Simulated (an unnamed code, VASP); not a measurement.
# GeN in two plane-wave programs

Wanted: the spread between two codes on one cell, functional and k mesh. The cell is generated by rule, not measured, and may not be a known phase. The cell is taken from a series of runs on this material, whose earlier steps may have relaxed, scaled, displaced or heated it; both programs get it as it stands.

Program: the unnamed code. Level of theory: plane waves, with VASP 6.6.1 beside it; PBE. Results are calculated unless marked as measured.

The structure was built from a prototype and need not be the compound's stable phase.

## (1) The structure

The structure is cubic, space group Fm-3m (No. 225). The conventional cell has a = 4.466 Å, b = 4.466 Å, c = 4.466 Å, α = 90.00°, β = 90.00°, γ = 90.00°. Nearest to Ge lie 6 N at 2.23 Å. Nearest to N lie 6 Ge at 2.23 Å. Farther neighbours and most contacts between anions are not listed.

## (2) the unnamed code: zone-centre phonons, PBE

The unnamed code runs on its default PAW (the set named soft_2) files.

Second derivatives magnify differences that forces hide, and they need a tight electronic threshold.

File input.yaml:

```yaml
crystal:
  lattice:
    - [0.0, 2.23295888, 2.23295888]
    - [2.23295888, 0.0, 2.23295888]
    - [2.23295888, 2.23295888, 0.0]
  atoms:
    - { symbol: Ge, position: [0.0, 0.0, 0.0] }
    - { symbol: "N", position: [0.5, 0.5, 0.5] }
kpoints:
  mp_grid: { grid: [16, 16, 16] }
hamiltonian:
  xc: pbe
scf:
  occupations: { method: methfessel_paxton, width: 0.15 }
output:
  eigenvalues: true
phonons:
  method: dfpt
  qmesh: [4, 4, 4]
  temperatures: { t_max: 1000, t_step: 50 }
  qpath:
    path:
      - [[0.0, 0.0, 0.0], [0.5, 0.0, 0.5], [0.625, 0.25, 0.625]]
      - [[0.375, 0.375, 0.75], [0.0, 0.0, 0.0], [0.5, 0.5, 0.5], [0.5, 0.25, 0.75], [0.5, 0.0, 0.5]]
    npoints: 10
```

Command:

```console
> dft run input.yaml --threads 4 --pin off --max-ram 8192MiB --backend cpu --events-out ev --progress --plain --runs-dir out
```

Numbers of over 12 decimals in the logs are rounded to 6 here.

Output:

```text
Engine: dft, aarch64-unknown-linux-gnu
Pseudopotentials: kind: paw
Pseudopotential: Ge, paw, valence charge 14, recommended cutoff 420 eV (normal), Ge.paw
Pseudopotential: N, paw, valence charge 5, recommended cutoff 420 eV (normal), N.paw
Functional definition: PBE
  parameter kappa = 0.804
  parameter beta = 0.066725
  exchange = pbe_x(kappa = kappa, mu = beta*pi^2/3)
  correlation = pbe_c(beta = beta)
Crystal: 2 atoms, lattice volume = 22.268 Å³
Basis set: ecut = 420 eV, 411 PW (Γ), exchange–correlation on 48×48×48 points (8 copies of the dense FFT grid, shifted against one another)
Bands: 14, of which v1, the nominal top of the filled ones, is band 10 counted from 1 (9 counted from 0)
Symmetry: 48 space group operations
k-points: 145 of 4096
Non-local potential: Ge, projectors of the file, l = 0: 2, l = 1: 2, l = 2: 3, l = 3: 1
Non-local potential: N, projectors of the file, l = 0: 2, l = 1: 2, l = 2: 1
PAW form: soft (Blöchl's): semilocal exchange-correlation on the pseudo side does not see the compensation charge
PAW one-centre angular grid: Ge, 590 points (default); XC on 64 Gauss nodes
PAW one-centre angular grid: N, 110 points (default); XC on 64 Gauss nodes
Initial density: superposition of atomic densities (neutral atoms: chi_scale 0, normalization atom), corrected by the library's trained network
Initial wavefunctions: pseudopotential atomic-orbital guess
Functional: x = pbe(κ = 0.804, μ = 0.219515), c = pbe(β = 0.066725)
SCF iter   1: F=—  HF=-4677.623709 eV  |F-HF|=—  |Δ(HF+E_count)|=         —  Δρ=4.12e-3  dr2=4.04e-3  ethr=1.77e-3  ⟨swp⟩=5.0  Hψ=9400  notcnv=0
preconditioner: auto → none  [metal: Δε(μ)=0.019 eV  Ē_g=23.156 eV  σ=0.150 eV  W_gap=0.11  n_scr=8 (ndim 8)  ℏωp=34.3 eV  f_vac=0.000  D(μ)=0.67/eV (n_scr^D=0)  sad-step TF]
SCF iter   2: F=—  HF=-4677.623115 eV  |F-HF|=—  |Δ(HF+E_count)|=   5.94e-4  S|Δr|=    0.00e0  Δρ=3.00e-3  dr2=2.17e-3  ethr=2.13e-5  ⟨swp⟩=1.1  Hψ=3234  notcnv=0
SCF iter   3: F=—  HF=-4677.622776 eV  |F-HF|=—  |Δ(HF+E_count)|=   3.40e-4  S|Δr|=    0.00e0  Δρ=9.57e-4  dr2=1.28e-4  ethr=1.14e-5  ⟨swp⟩=2.6  Hψ=3404  notcnv=0
SCF iter   4: F=—  HF=-4677.622636 eV  |F-HF|=—  |Δ(HF+E_count)|=   1.39e-4  S|Δr|=    0.00e0  Δρ=3.16e-4  dr2=6.92e-6  ethr=6.74e-7  ⟨swp⟩=2.0  Hψ=3257  notcnv=0
SCF iter   5: F=—  HF=-4677.622638 eV  |F-HF|=—  |Δ(HF+E_count)|=   1.67e-6  S|Δr|=    0.00e0  Δρ=9.29e-5  dr2=9.26e-7  ethr=3.64e-8  ⟨swp⟩=2.0  Hψ=3339  notcnv=0
SCF iter   6: F=—  HF=-4677.622636 eV  |F-HF|=—  |Δ(HF+E_count)|=   1.49e-6  S|Δr|=    0.00e0  Δρ=2.31e-5  dr2=5.79e-8  ethr=4.87e-9  ⟨swp⟩=2.7  Hψ=3224  notcnv=0
SCF iter   7: F=—  HF=-4677.622636 eV  |F-HF|=—  |Δ(HF+E_count)|=   4.07e-8  S|Δr|=    0.00e0  Δρ=2.49e-6  dr2=6.12e-10  ethr=3.05e-10  ⟨swp⟩=2.5  Hψ=3315  notcnv=0
SCF iter   8: F=-4677.622636 eV  HF=-4677.622636 eV  |F-HF|=3.64e-12  |Δ(HF+E_count)|=  5.14e-10  S|Δr|=    0.00e0  Δρ=1.53e-7  dr2=2.40e-12  ethr=1.00e-12  ⟨swp⟩=4.1  Hψ=9138  notcnv=0
SCF 1 converged in 8 iterations: F = -4677.622636 eV  dr2 = 2.40e-12
  greatest PAW one-centre occupation: 0.999 electrons in one spin orbital (limit 2), on the Ge atom at site 0 (counted from 0), in its partial waves of l = 2
phonons: the bands overlap, so this run is a metal and interpolates without the dipole-dipole term. If the crystal is really an insulator or semiconductor, its LO-TO splitting is missing
NSCF: frozen V_eff on 145 k-points
NSCF: frozen V_eff on 349 k-points
DFPT response loops at q = (0, 0, 0) (fractional): preconditioner auto → Kerker (q_TF=auto, 2.657 Å⁻¹) (partly filled bands, converged f_vac=0.000); β = 1.00, the filter's whole step (`scf.mixing.beta` (0.50) is not read by the response loops under this deck's `scf.mixing.preconditioner`; to damp them name `kerker` or `kerker_dos`, under which they read `scf.mixing.beta`, and type it under 1.00, their step now; both keys bind the ground state too); Broyden in place of MSR1
NSCF: frozen V_eff on 4352 k-points
DFPT response loops at q = (0, 0, 0.25) (fractional): mixed as the last ones told, above
NSCF: frozen V_eff on 2196 k-points
DFPT response loops at q = (0, 0, -0.5) (fractional): mixed as the last ones told, above
NSCF: frozen V_eff on 2320 k-points
DFPT response loops at q = (0, 0.25, 0.25) (fractional): mixed as the last ones told, above
NSCF: frozen V_eff on 8192 k-points
DFPT response loops at q = (0, 0.25, -0.5) (fractional): mixed as the last ones told, above
NSCF: frozen V_eff on 4352 k-points
DFPT response loops at q = (0, 0.25, -0.25) (fractional): mixed as the last ones told, above
NSCF: frozen V_eff on 1242 k-points
DFPT response loops at q = (0, -0.5, -0.5) (fractional): mixed as the last ones told, above
NSCF: frozen V_eff on 2320 k-points
DFPT response loops at q = (0.25, -0.5, -0.25) (fractional): mixed as the last ones told, above
SCF converged after 8 iterations
Stability not checked: this state was not tested for a lower state beside it, because cold or Methfessel-Paxton smearing, or corrected tetrahedra, fill the levels in a way that the test cannot read (fill_not_monotonic; see scf.lower_state_search)
Free energy (F): -4677.622636 eV
Harris-Foulkes:  -4677.622636 eV  (|F-HF|=3.64e-12)
Internal energy: -4677.622441 eV  (E = F + TS)
E sigma→0 (E₀):  -4677.622588 eV
Entropy (-TS):   -0.000195 eV (-0.098 meV/atom)
Fermi energy:    13.553303 eV
--- Per-component energies (eV) ---
  E_band       = -68.247270
  E_kinetic    = 239.072224
  E_local      = -2137.887752  (includes V_loc(G=0)·N_el)
  E_nonlocal   = 462.738002
  E_hartree    = 917.633571
  E_xc         = -135.689574
  E_vxc        = -141.022048  (∫ρ·V_xc dr)
  E_paw        = -2143.992875  (= ΣΔE_a)
  E_vpaw       = -326.415331  (= ΣTr[D̂ρ^β])
  E_aug_tail   = 0.000425  (compensation charges beyond the density's cutoff)
  E_ewald      = -1879.496461
  E_smearing   = -0.000195  (= −TS)
  E_closure    = 0.000000  (closes the sum)
  Σ components = -4677.622636   (vs F -4677.622636, Δ=0.00e0)
--- Band table (eV; the first three rows and the last of 145) ---
  k-point 0: bands = [... 6 lower, 10.1068, 10.6615, 10.6615, 10.6615, 22.2559, 22.2559, 22.2559, 23.9286]
  k-point 1: bands = [... 6 lower, 9.2353, 10.6595, 10.6595, 11.4413, 21.5742, 21.8667, 21.8667, 23.9038]
  k-point 2: bands = [... 6 lower, 8.0716, 10.6574, 10.6574, 12.3293, 20.3463, 21.0367, 21.0367, 23.8093]
  k-point 144: bands = [... 6 lower, 5.1700, 6.1706, 6.1706, 13.6974, 17.7529, 19.9297, 19.9297, 26.3433]
--- Phonons (Γ-DFPT): 2 representative perturbations + reference (Σ response iterations 7) ---
  ASR residual: 8.254e-5 → 0.000e0 eV/Å²; symmetrization residual: 5.287e-6 eV/Å²
  ASR residual per site (eV/Å²): 2.39e-5 8.25e-5
  Γ frequencies (cm⁻¹): -200.42 -200.42 -200.42 0.00 0.00 0.00
--- Phonons (arbitrary-q DFPT): 8 irreducible q on the 4×4×4 mesh ---
  q = [0.0000, 0.0000, 0.0000] (star 1, of the zone-centre solve; hermiticity 6.10e-6, symmetrization 1.80e-12): -200.42 -200.42 -200.42 0.00 0.00 0.00
  q = [0.0000, 0.0000, 0.2500] (star 8, 2 solved perturbations on 2176 of 4096 k-point pairs; hermiticity 9.28e-7, symmetrization 9.90e-13): -361.93 53.56 53.56 177.05 177.05 215.53
  q = [0.0000, 0.0000, -0.5000] (star 4, 2 solved perturbations on 1098 of 4096 k-point pairs; hermiticity 5.15e-14, symmetrization 3.61e-13): -327.07 111.97 111.97 304.66 304.66 314.64
  q = [0.0000, 0.2500, 0.2500] (star 6, 4 solved perturbations in 3616 linear systems a pass and spin channel, the states on 1160 of 4096 k-point pairs; hermiticity 3.86e-7, symmetrization 3.35e-13): -175.23 -175.23 140.42 140.42 170.60 309.55
  q = [0.0000, 0.2500, -0.5000] (star 24, 4 solved perturbations in 12544 linear systems a pass and spin channel, the states on 4096 of 4096 k-point pairs; hermiticity 2.13e-7, symmetrization 2.10e-13): -231.71 88.64 127.42 201.13 257.20 296.84
  q = [0.0000, 0.2500, -0.2500] (star 12, 4 solved perturbations in 6672 linear systems a pass and spin channel, the states on 2176 of 4096 k-point pairs; hermiticity 3.87e-7, symmetrization 3.54e-13): -145.17 -125.71 100.06 215.89 265.18 322.35
  q = [0.0000, -0.5000, -0.5000] (star 3, 4 solved perturbations in 1940 linear systems a pass and spin channel, the states on 621 of 4096 k-point pairs; hermiticity 2.50e-7, symmetrization 8.10e-13): -150.85 -150.85 131.52 195.25 195.25 336.40
  q = [0.2500, -0.5000, -0.2500] (star 6, 4 solved perturbations in 3498 linear systems a pass and spin channel, the states on 1160 of 4096 k-point pairs; hermiticity 3.10e-8, symmetrization 3.22e-13): -60.18 -60.18 179.24 200.35 263.20 263.20
  sum rule: each row above includes the acoustic sum rule's correction from the zone centre's row sums; it moved no ω² by more than (1.27 cm⁻¹)²
  mesh force constants: q→R imaginary residual 4.50e-18; ASR residual 8.254e-5 → 0.000e0 eV/Å²; symmetrization residual 2.665e-15 eV/Å²
  interpolated dispersion: 62 rows × 6 modes
  density of states and harmonic sums: on the 24×24×24 q-mesh, interpolated from the force constants of a 4×4×4 supercell (no non-analytic term)
  largest difference from the sums on the solved wave vectors: F 1.35e-3 eV, S 4.48e-6 and C_V 2.34e-6 eV/K
  zero-point energy: 0.054655 eV/cell   skipped modes (ω ≤ 0): 662, of them read as no rigid motion or as one in doubt: 659 (1.527e0 modes/cell left out, lowest -368.97 cm⁻¹)   left out of the sums: 2.55e-1 of the cell's modes: C_V's classical limit lies that fraction below 3 k_B per atom; for a crystal, a wire or a layer, F and S can be off by more, and a phonons.interpolated_qmesh denser along its periods is the remedy for the sampling
```

It took 3.9 min on 4 threads of Arm Neoverse V2, shared host; peak memory 3.3 GiB.

(Continued in part 2 of 2.)

[Lines on the potential files, build, host, timing and source positions are cut from VASP's logs without a mark.]

[Logs are printed without paths, hosts, clocks, repeated set-up lines and the standing remarks that a program may print on its own settings, such as how far it seeks lower states.]

[Hosts, paths, dates, database ids (printed as entryN), source tags and the programs' standing remarks are cut or masked in the printed files.]

[VASP runs that did not converge can be left out without a line of their own.]
